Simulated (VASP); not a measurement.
A cell of NbN (rock salt) near equilibrium:

```
CELL_PARAMETERS angstrom
      0.00000     2.20923     2.20923
      2.20923     0.00000     2.20923
      2.20923     2.20923     0.00000
ATOMIC_POSITIONS crystal
  Nb 0.00000 0.00000 0.00000
  N  0.50000 0.50000 0.50000
```

Level of theory: PBE GGA, VASP's PBE PAW potentials (set 64) (plane waves; VASP).

```tsv
run	ΔE (meV/atom)	σxx	σyy	σzz	largest shear component, with its sign (GPa)
as it is	0.0	-0.06	-0.06	-0.06	0.00
after one change	40.7	-7.87	-19.37	-19.37	0.00
```
Stress is in GPa, positive when the cell is compressed.

Question: Which change was made?
A) isotropic strain of +3.0 %
B) uniaxial strain of -4.0 % along z
C) biaxial strain of +3.0 % in the yz plane

Answer: C, biaxial strain of +3.0 % in the yz plane

The compound is NbN in the rock salt structure, the cubic δ form, which competes with hexagonal ones.
